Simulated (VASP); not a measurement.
Level of theory: revPBE GGA, VASP's PBE PAW potentials (set 64) (plane waves; VASP 6.6.1).

VASP input:

File KPOINTS:
```
Automatic mesh
0
Gamma
9 9 6
0 0 0
```

File POSCAR:
```
MnSb
1
    2.1124123004    -3.6588055156     0.0000000000
    2.1124123004     3.6588055156     0.0000000000
    0.0000000000     0.0000000000     5.7659882123
Mn Sb
2 2
Direct
  0.0000000000   0.0000000000   0.5000000000
  0.0000000000   0.0000000000   0.0000000000
  0.3333330000   0.6666670000   0.2500000000
  0.6666670000   0.3333330000   0.7500000000
```

INCAR:
```
ALGO=Normal
EDIFF=1E-7
EDIFFG=-0.01
ENCUT=520
GGA=RE
IBRION=2
ISIF=4
ISMEAR=1
ISPIN=2
LASPH=.True.
LCHARG=.False.
LMAXMIX=4
LORBIT=10
LREAL=.False.
LWAVE=.False.
MAGMOM=3.4 3.4 -0.1 -0.1
NELM=100
NSW=30
PREC=Accurate
SIGMA=0.1
SYSTEM=MnSb
```

POTCAR, in this order: Mn_pv Sb (PBE.64 set). Program: vasp_std.

Output of the run:

File OSZICAR:
```
       N       E                     dE             d eps       ncg     rms          rms(c)
DAV:   1     0.299143936894E+03    0.29914E+03   -0.19137E+04  5568   0.141E+03
DAV:   2    -0.966392191109E+01   -0.30881E+03   -0.29868E+03  4963   0.381E+02
DAV:   3    -0.263996798688E+02   -0.16736E+02   -0.16223E+02  6021   0.934E+01
DAV:   4    -0.267998106093E+02   -0.40013E+00   -0.39807E+00  5252   0.136E+01
DAV:   5    -0.268076264559E+02   -0.78158E-02   -0.78095E-02  5721   0.234E+00    0.140E+01
DAV:   6    -0.285175267342E+02   -0.17099E+01   -0.38258E+01  5219   0.580E+01    0.218E+01
DAV:   7    -0.249030878124E+02    0.36144E+01   -0.14357E+01  5027   0.407E+01    0.637E+00
DAV:   8    -0.250600404996E+02   -0.15695E+00   -0.87701E-01  5067   0.505E+00    0.295E+00
DAV:   9    -0.250565189152E+02    0.35216E-02   -0.23160E-01  5272   0.399E+00    0.148E+00
DAV:  10    -0.250629124146E+02   -0.63935E-02   -0.21559E-02  5113   0.101E+00    0.952E-01
DAV:  11    -0.250649120259E+02   -0.19996E-02   -0.35343E-03  5590   0.508E-01    0.481E-01
DAV:  12    -0.250656550744E+02   -0.74305E-03   -0.28859E-03  5488   0.456E-01    0.161E-01
DAV:  13    -0.250657078338E+02   -0.52759E-04   -0.21938E-04  4937   0.993E-02    0.113E-01
DAV:  14    -0.250657430469E+02   -0.35213E-04   -0.13798E-04  5370   0.862E-02    0.452E-02
DAV:  15    -0.250657443272E+02   -0.12803E-05   -0.62569E-06  4927   0.210E-02    0.187E-02
DAV:  16    -0.250657435572E+02    0.76996E-06   -0.13204E-06  5334   0.723E-03    0.524E-03
DAV:  17    -0.250657438695E+02   -0.31226E-06   -0.45666E-07  4883   0.514E-03    0.323E-03
DAV:  18    -0.250657441812E+02   -0.31175E-06   -0.15664E-07  3005   0.310E-03    0.146E-03
DAV:  19    -0.250657442475E+02   -0.66327E-07   -0.36549E-08  2483   0.131E-03
   1 F= -.25065744E+02 E0= -.25065279E+02  d E =-.250657E+02  mag=     6.8603
       N       E                     dE             d eps       ncg     rms          rms(c)
DAV:   1    -0.250661537812E+02   -0.40960E-03   -0.11043E-02  4886   0.804E-01    0.138E-01
DAV:   2    -0.250659258792E+02    0.22790E-03   -0.56033E-04  5555   0.233E-01    0.830E-02
DAV:   3    -0.250658646622E+02    0.61217E-04   -0.29526E-04  5321   0.194E-01    0.687E-02
DAV:   4    -0.250658262983E+02    0.38364E-04   -0.85244E-05  5470   0.835E-02    0.195E-02
DAV:   5    -0.250658290628E+02   -0.27645E-05   -0.64160E-06  5173   0.185E-02    0.819E-03
DAV:   6    -0.250658275712E+02    0.14916E-05   -0.10409E-06  5391   0.754E-03    0.419E-03
DAV:   7    -0.250658264831E+02    0.10880E-05   -0.30374E-07  4023   0.490E-03    0.181E-03
DAV:   8    -0.250658263812E+02    0.10196E-06   -0.19692E-08  2436   0.130E-03    0.667E-04
DAV:   9    -0.250658263514E+02    0.29731E-07   -0.80423E-09  2432   0.714E-04
   2 F= -.25065826E+02 E0= -.25065348E+02  d E =-.821039E-04  mag=     6.8600
       N       E                     dE             d eps       ncg     rms          rms(c)
DAV:   1    -0.250664632173E+02   -0.63684E-03   -0.20068E-02  4884   0.108E+00    0.186E-01
DAV:   2    -0.250660416010E+02    0.42162E-03   -0.10144E-03  5551   0.313E-01    0.112E-01
DAV:   3    -0.250659359237E+02    0.10568E-03   -0.53742E-04  5323   0.261E-01    0.927E-02
DAV:   4    -0.250658672169E+02    0.68707E-04   -0.15540E-04  5472   0.113E-01    0.263E-02
DAV:   5    -0.250658711899E+02   -0.39731E-05   -0.11562E-05  5165   0.248E-02    0.111E-02
DAV:   6    -0.250658690684E+02    0.21216E-05   -0.18952E-06  5406   0.102E-02    0.566E-03
DAV:   7    -0.250658675947E+02    0.14737E-05   -0.55951E-07  4493   0.663E-03    0.245E-03
DAV:   8    -0.250658674668E+02    0.12792E-06   -0.30833E-08  2436   0.155E-03    0.902E-04
DAV:   9    -0.250658674331E+02    0.33732E-07   -0.14007E-08  2426   0.897E-04
   3 F= -.25065867E+02 E0= -.25065372E+02  d E =-.123186E-03  mag=     6.8595
```

**OUTCAR**
```
------------------------ aborting loop because EDIFF is reached ----------------------------------------
  FORCE on cell =-STRESS in cart. coord.  units (eV):
  Direction    XX          YY          ZZ          XY          YZ          ZX
  --------------------------------------------------------------------------------------
  Total       -1.6694135     -1.6694135     -1.6685112      0.0000000      0.0000000     -0.0000000
  in kB      -30.0090835    -30.0090848    -29.9928645      0.0000000      0.0000000     -0.0000000
  external PRESSURE =     -30.0036776 kB  Pullay stress =       0.0000000 kB
  volume of cell :       89.13
      direct lattice vectors                 reciprocal lattice vectors
     2.110143867 -3.654876465 -0.000000000     0.236950669 -0.136803529  0.000000000
     2.110143867  3.654876465  0.000000000     0.236950669  0.136803529  0.000000000
     0.000000000  0.000000000  5.778391921     0.000000000 -0.000000000  0.173058528
 POSITION                                       TOTAL-FORCE (eV/Angst)
 -----------------------------------------------------------------------------------
      0.00000     -0.00000      2.88920         0.000000      0.000000     -0.000000
      0.00000     -0.00000     -0.00000         0.000000      0.000000     -0.000000
      2.11014      1.21829      1.44460         0.000000     -0.000000      0.000000
      2.11014     -1.21829      4.33379        -0.000000      0.000000      0.000000
 -----------------------------------------------------------------------------------
    total drift:                                0.000000     -0.000000      0.000000
  FREE ENERGIE OF THE ION-ELECTRON SYSTEM (eV)
  ---------------------------------------------------
  free  energy   TOTEN  =       -25.0658674331 eV

  energy  without entropy=      -25.0643807861  energy(sigma->0) =      -25.06537188

 total charge

# of ion       s       p       d       tot
------------------------------------------
    1        0.267   6.196   5.006  11.469
    2        0.267   6.196   5.006  11.469
    3        1.143   1.246   0.037   2.426
    4        1.143   1.246   0.037   2.426
--------------------------------------------------
tot          2.819  14.885  10.087  27.790

 magnetization (x)

# of ion       s       p       d       tot
------------------------------------------
    1        0.037   0.026   3.441   3.504
    2        0.037   0.026   3.441   3.504
    3        0.013  -0.162   0.005  -0.144
    4        0.013  -0.162   0.005  -0.144
--------------------------------------------------
tot          0.101  -0.273   6.891   6.720

 reached required accuracy - stopping structural energy minimisation
```
(Selected blocks of OUTCAR.)

CONTCAR:
```
MnSb
   1.00000000000000
     2.1101438668452017   -3.6548764651467605   -0.0000000000000000
     2.1101438668452017    3.6548764651467605    0.0000000000000000
     0.0000000000000000    0.0000000000000000    5.7783919213252890
  Mn              Sb
     2     2
Direct
     0.0000000000000000    0.0000000000000000    0.5000000000000000
     0.0000000000000000    0.0000000000000000    0.0000000000000000
     0.3333330000000032    0.6666669999999968    0.2500000000000000
     0.6666669999999968    0.3333330000000032    0.7500000000000000
```

The compound is MnSb in the NiAs type structure. This cell is one point of a volume scan, at 1.06 of the reference volume. Symmetry was kept, so distortions that lower it aren't found.
